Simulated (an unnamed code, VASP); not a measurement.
**Cross-check of InTe2 between VASP and the unnamed code**

Wanted: the spread between two codes on one cell, functional and k mesh. The cell is generated by rule, not measured, and may not be a known phase. The cell is taken from a series of runs on this material, whose earlier steps may have relaxed, scaled, displaced or heated it; both programs get it as it stands.

Main program and level: unnamed code; plane waves, with VASP 6.6.1 beside it; PBEsol.

The structure was built from a prototype and need not be the compound's stable phase.

## Step 1: Set-up

It takes space group Fm-3m (No. 225, cubic). The conventional cell has a = 7.256 Å, b = 7.256 Å, c = 7.256 Å, α = 90.00°, β = 90.00°, γ = 90.00°. Nearest to In lie 8 Te at 3.14 Å. Nearest to Te lie 4 In at 3.14 Å. Farther neighbours and most contacts between anions are not listed.

As a file:

```xyz
3
Lattice="0.0000 3.6281 3.6281 3.6281 0.0000 3.6281 3.6281 3.6281 0.0000" Properties=species:S:1:pos:R:3 pbc="T T T"
In    0.0000    0.0000    0.0000
Te    5.4421    5.4421    5.4421
Te    1.8140    1.8140    1.8140
```

## Step 2: VASP: zone-centre phonons, PBEsol

Second derivatives magnify differences that forces hide, and they need a tight electronic threshold.

Lines of VASP's logs that name or quote its potential files are left out.

INCAR reads:

```
SYSTEM = InTe2
PREC = Accurate
ENCUT = 500
EDIFF = 1E-08
NELM = 120
ISMEAR = 1
SIGMA = 0.15
LREAL = .FALSE.
ALGO = Normal
GGA = PS
NBANDS = 18
LORBIT = 11
LWAVE = .FALSE.
LCHARG = .FALSE.
ISIF = 2
IBRION = 8
LASPH = .TRUE.
GGA_COMPAT = .FALSE.
KPAR = 2
```

POSCAR reads:

```
InTe2
1.0
    0.0000000000      3.6280800519      3.6280800519
    3.6280800519      0.0000000000      3.6280800519
    3.6280800519      3.6280800519      0.0000000000
In Te
1 2
Direct
    0.0000000000      0.0000000000      0.0000000000
    0.7500000000      0.7500000000      0.7500000000
    0.2500000000      0.2500000000      0.2500000000
```

KPOINTS reads:

```
Automatic mesh
0
Gamma
10 10 10
0 0 0
```

PAW data sets: In_d and Te (PBE family, release 64).

Started as:

```bash
$ mpirun -np 2 vasp_std
```

Numbers of over 12 decimals in the logs are rounded to 6 here.

The log of the run:

```text
[banner, memory and clock lines left out]
running    2 mpi-ranks, on    1 nodes
 distrk:  each k-point on    1 cores,    2 groups
 distr:  one band on    1 cores,    1 groups

 POSCAR found type information on POSCAR InTe
 POSCAR found :  2 types and       3 ions
|                                                                             |
|               ----> ADVICE to this user running VASP <----                  |
|                                                                             |
|     You enforced a specific xc type in the INCAR file but a different       |
|     [... a line on the potential file left out ...]
|     I HOPE YOU KNOW WHAT YOU ARE DOING!                                     |
|                                                                             |

 LDA part: xc-table for (Slater+PW92), standard interpolation
 POSCAR, INCAR and KPOINTS ok, starting setup
 FFT: planning ... GRIDC
 FFT: planning ... GRID_SOFT
 FFT: planning ... GRID
 WAVECAR not read
 entering main loop
       N       E                     dE             d eps       ncg     rms          rms(c)
DAV:   1     0.167525238661E+03    0.16753E+03   -0.10222E+04  1692   0.127E+03
DAV:   2     0.542547695745E+01   -0.16210E+03   -0.15881E+03  1832   0.304E+02
DAV:   3    -0.904689464831E+01   -0.14472E+02   -0.14005E+02  2208   0.931E+01
DAV:   4    -0.959722007242E+01   -0.55033E+00   -0.54398E+00  2168   0.183E+01
DAV:   5    -0.961463441070E+01   -0.17414E-01   -0.17401E-01  2286   0.312E+00    0.810E+00
DAV:   6    -0.955360240679E+01    0.61032E-01   -0.14511E-01  1988   0.644E+00    0.497E+00
DAV:   7    -0.954652792343E+01    0.70745E-02   -0.42605E-02  2236   0.250E+00    0.594E-01
DAV:   8    -0.954548745771E+01    0.10405E-02   -0.75883E-03  1918   0.125E+00    0.142E-01
DAV:   9    -0.954564828590E+01   -0.16083E-03   -0.49418E-04  1818   0.184E-01    0.604E-02
DAV:  10    -0.954565020139E+01   -0.19155E-05   -0.22951E-05  2322   0.342E-02    0.294E-02
DAV:  11    -0.954565662769E+01   -0.64263E-05   -0.14288E-05  1762   0.285E-02    0.298E-02
DAV:  12    -0.954565596403E+01    0.66367E-06   -0.92785E-07  2052   0.926E-03    0.103E-02
DAV:  13    -0.954565651551E+01   -0.55148E-06   -0.52028E-07  1766   0.603E-03    0.492E-03
DAV:  14    -0.954565648827E+01    0.27237E-07   -0.73702E-08  1930   0.211E-03    0.127E-03
DAV:  15    -0.954565649895E+01   -0.10683E-07   -0.76987E-09  1332   0.760E-04    0.350E-04
DAV:  16    -0.954565650711E+01   -0.81627E-08   -0.16203E-09   976   0.582E-04
   1 F= -.95456565E+01 E0= -.95454625E+01  d E =-.582054E-03
 Linear response reoptimize wavefunctions to high precision
DAV:   1    -0.954565650887E+01   -0.17531E-08   -0.39577E-10   958   0.190E-04
DAV:   2    -0.954565650888E+01   -0.10914E-10   -0.10417E-10   930   0.131E-04
 Linear response DOF=           2
 Linear response progress:
  Degree of freedom:   1/  2
       N       E                     dE             d eps       ncg     rms          rms(c)
RMM:   1    -0.236733221186E+00   -0.23673E+00   -0.12806E-01  5118   0.441E+00
RMM:   2    -0.239074474753E+00   -0.23413E-02   -0.89589E-03  5857   0.738E-01    0.785E-02
RMM:   3    -0.238890143161E+00    0.18433E-03   -0.80712E-04  6442   0.221E-01    0.387E-02
RMM:   4    -0.238717404470E+00    0.17274E-03   -0.80474E-05  6745   0.741E-02    0.204E-02
RMM:   5    -0.238614556889E+00    0.10285E-03   -0.14112E-05  6732   0.282E-02    0.538E-03
RMM:   6    -0.238621041693E+00   -0.64848E-05   -0.25901E-06  7018   0.108E-02    0.214E-03
RMM:   7    -0.238634918054E+00   -0.13876E-04   -0.61211E-07  6968   0.453E-03    0.338E-04
RMM:   8    -0.238634655332E+00    0.26272E-06   -0.28431E-07  7030   0.176E-03    0.203E-04
RMM:   9    -0.238634453037E+00    0.20230E-06   -0.11282E-07  7049   0.799E-04    0.112E-04
RMM:  10    -0.238634514757E+00   -0.61720E-07   -0.60208E-08  7003   0.382E-04    0.585E-05
RMM:  11    -0.238634495719E+00    0.19038E-07   -0.35356E-08  7259   0.212E-04    0.260E-05
RMM:  12    -0.238634406443E+00    0.89276E-07    0.28917E-08  7325   0.124E-04    0.221E-05
RMM:  13    -0.238634367420E+00    0.39023E-07    0.46783E-10  7033   0.784E-05    0.383E-06
RMM:  14    -0.238634371335E+00   -0.39143E-08    0.30360E-09  6979   0.531E-05    0.101E-05
 first order change of Fermi-energy   0.10863E-02
 force on displaced ion       1 direction 1 :  -1.876   0.000   0.000
 Linear response progress:
  Degree of freedom:   2/  2
       N       E                     dE             d eps       ncg     rms          rms(c)
RMM:   1    -0.500174062200E-01   -0.50017E-01    0.54882E-02 13207   0.103E+00
RMM:   2    -0.491581708874E-01    0.85924E-03   -0.13244E-03 10306   0.353E-01    0.578E-02
RMM:   3    -0.494259655075E-01   -0.26779E-03   -0.71176E-04 11675   0.151E-01    0.379E-02
RMM:   4    -0.495000261145E-01   -0.74061E-04   -0.66186E-05 11485   0.513E-02    0.220E-02
RMM:   5    -0.495186670394E-01   -0.18641E-04   -0.94256E-06 11702   0.192E-02    0.678E-03
RMM:   6    -0.495117093757E-01    0.69577E-05   -0.11966E-06 11447   0.597E-03    0.181E-03
RMM:   7    -0.495086778383E-01    0.30315E-05   -0.15619E-07 11837   0.212E-03    0.682E-04
RMM:   8    -0.495085873360E-01    0.90502E-07    0.18148E-08 11922   0.621E-04    0.254E-04
RMM:   9    -0.495090258514E-01   -0.43852E-06    0.10413E-07 11347   0.253E-04    0.503E-05
RMM:  10    -0.495089760383E-01    0.49813E-07    0.48484E-08 12775   0.105E-04    0.228E-05
RMM:  11    -0.495089748979E-01    0.11404E-08   -0.16741E-08 12568   0.470E-05    0.899E-06
 first order change of Fermi-energy   0.36526E-05
 force on displaced ion       2 direction 1 :  -0.267  -0.000  -0.000
 Linear response finished
```

OUTCAR, selected parts (step 2):

```text
ion  position               nearest neighbor table
   1  0.000  0.000  0.000-   2 3.14   2 3.14   2 3.14   2 3.14   3 3.14   3 3.14   3 3.14   3 3.14

  LATTYP: Found a face centered cubic cell.
 ALAT       =     7.2561601038

 Subroutine GETGRP returns: Found 48 space group operations
 (whereof 48 operations were pure point group operations)

The static configuration has the point symmetry O_h .

 Found     47 irreducible k-points:

   k-points           NKPTS =     47   k-points in BZ     NKDIM =     47   number of bands    NBANDS=     18

   dimension x,y,z NGX =    40 NGY =   40 NGZ =   40
   dimension x,y,z NGXF=    80 NGYF=   80 NGZF=   80

   ENCUT  =  500.0 eV  36.75 Ry    6.06 a.u.   9.35  9.35  9.35*2*pi/ulx,y,z

   NELECT =      25.0000    total number of electrons

 k-points in reciprocal lattice and weights: Automatic mesh
   0.00000000  0.00000000  0.00000000       0.001
   0.10000000  0.00000000  0.00000000       0.008
   0.20000000  0.00000000  0.00000000       0.008
   0.30000000  0.00000000  0.00000000       0.008
   0.40000000  0.00000000  0.00000000       0.008
   0.50000000  0.00000000  0.00000000       0.004
   0.10000000  0.10000000  0.00000000       0.006
   0.20000000  0.10000000  0.00000000       0.024
   0.30000000  0.10000000  0.00000000       0.024
[...]
-0.30000000  0.40000000  0.20000000       0.024
  -0.30000000  0.50000000  0.20000000       0.012

 average (electrostatic) potential at core
       1 -95.1359       2 -88.4508       3 -88.4508

  Total       -0.3845349     -0.3845349     -0.3845349      0.0000000      0.0000000      0.0000000
  in kB       -6.4503862     -6.4503862     -6.4503862      0.0000000      0.0000000      0.0000000
  external PRESSURE =      -6.4503862 kB  Pullay stress =       0.0000000 kB

  energy-cutoff  :      500.00
  volume of cell :       95.51
      direct lattice vectors                 reciprocal lattice vectors
     0.000000000  3.628080052  3.628080052    -0.137813938  0.137813938  0.137813938
     3.628080052  0.000000000  3.628080052     0.137813938 -0.137813938  0.137813938
     3.628080052  3.628080052  0.000000000     0.137813938  0.137813938 -0.137813938

 POSITION                                       TOTAL-FORCE (eV/Angst)
 -----------------------------------------------------------------------------------
      0.00000      0.00000      0.00000         0.000000     -0.000000      0.000000
      5.44212      5.44212      5.44212         0.000000      0.000000      0.000000
      1.81404      1.81404      1.81404        -0.000000     -0.000000     -0.000000
 -----------------------------------------------------------------------------------
    total drift:                               -0.000000      0.000000      0.000000

 Eigenvectors and eigenvalues of the dynamical matrix
 ----------------------------------------------------

   1 f  =    2.402426 THz    15.094888 2PiTHz   80.136309 cm-1     9.935631 meV
             X         Y         Z           dx          dy          dz
      0.000000  0.000000  0.000000     0.831785    0.007730    0.000000
      5.442120  5.442120  5.442120    -0.392459   -0.003647    0.000000
      1.814040  1.814040  1.814040    -0.392459   -0.003647    0.000000

   2 f  =    2.402426 THz    15.094888 2PiTHz   80.136309 cm-1     9.935631 meV
             X         Y         Z           dx          dy          dz
      0.000000  0.000000  0.000000    -0.000000    0.000000   -0.831821
      5.442120  5.442120  5.442120     0.000000   -0.000000    0.392476
      1.814040  1.814040  1.814040    -0.000000    0.000000    0.392476

   3 f  =    2.402426 THz    15.094888 2PiTHz   80.136309 cm-1     9.935631 meV
             X         Y         Z           dx          dy          dz
      0.000000  0.000000  0.000000    -0.007730    0.831785    0.000000
      5.442120  5.442120  5.442120     0.003647   -0.392459   -0.000000
      1.814040  1.814040  1.814040     0.003647   -0.392459   -0.000000

   4 f/i=    0.005805 THz     0.036475 2PiTHz    0.193638 cm-1     0.024008 meV
             X         Y         Z           dx          dy          dz
      0.000000  0.000000  0.000000    -0.403566    0.359723   -0.125728
      5.442120  5.442120  5.442120    -0.427663    0.381203   -0.133236
      1.814040  1.814040  1.814040    -0.427663    0.381203   -0.133236

   5 f/i=    0.005805 THz     0.036475 2PiTHz    0.193638 cm-1     0.024008 meV
             X         Y         Z           dx          dy          dz
      0.000000  0.000000  0.000000    -0.373188   -0.336059    0.236367
      5.442120  5.442120  5.442120    -0.395471   -0.356125    0.250481
      1.814040  1.814040  1.814040    -0.395471   -0.356125    0.250481

   6 f/i=    0.005805 THz     0.036475 2PiTHz    0.193638 cm-1     0.024008 meV
             X         Y         Z           dx          dy          dz
      0.000000  0.000000  0.000000    -0.077065   -0.256394   -0.486207
      5.442120  5.442120  5.442120    -0.081667   -0.271703   -0.515239
      1.814040  1.814040  1.814040    -0.081667   -0.271703   -0.515239

   7 f/i=    0.868068 THz     5.454232 2PiTHz   28.955629 cm-1     3.590039 meV
             X         Y         Z           dx          dy          dz
      0.000000  0.000000  0.000000     0.000000    0.000000   -0.000000
      5.442120  5.442120  5.442120    -0.655424    0.265348   -0.003173
      1.814040  1.814040  1.814040     0.655424   -0.265348    0.003173

   8 f/i=    0.868068 THz     5.454232 2PiTHz   28.955629 cm-1     3.590039 meV
             X         Y         Z           dx          dy          dz
      0.000000  0.000000  0.000000    -0.000000    0.000000   -0.000000
      5.442120  5.442120  5.442120    -0.016218   -0.031615    0.706213
      1.814040  1.814040  1.814040     0.016218    0.031615   -0.706213

   9 f/i=    0.868068 THz     5.454232 2PiTHz   28.955629 cm-1     3.590039 meV
             X         Y         Z           dx          dy          dz
      0.000000  0.000000  0.000000    -0.000000    0.000000    0.000000
      5.442120  5.442120  5.442120    -0.264871   -0.654669   -0.035390
      1.814040  1.814040  1.814040     0.264871    0.654669    0.035390

 ELASTIC MODULI CONTR FROM IONIC RELAXATION (kBar)
 Direction    XX          YY          ZZ          XY          YZ          ZX
 --------------------------------------------------------------------------------
 XX          -0.0000      0.0000      0.0000      0.0000      0.0000      0.0000
 YY           0.0000      0.0000      0.0000      0.0000      0.0000      0.0000
 ZZ           0.0000      0.0000      0.0000      0.0000      0.0000      0.0000
 XY           0.0000     -0.0000      0.0000      0.0000      0.0000      0.0000
 YZ          -0.0000      0.0000     -0.0000      0.0000      0.0000     -0.0000
 ZX           0.0000      0.0000      0.0000      0.0000      0.0000      0.0000
 --------------------------------------------------------------------------------
```

[end of part 1 of 2]

[Lines on the potential files, build, host, timing and source positions are cut from VASP's logs without a mark.]

[Logs are printed without paths, hosts, clocks, repeated set-up lines and the standing remarks that a program may print on its own settings, such as how far it seeks lower states.]

[Hosts, paths, dates, database ids (printed as entryN), source tags and the programs' standing remarks are cut or masked in the printed files.]

[VASP runs that did not converge can be left out without a line of their own.]
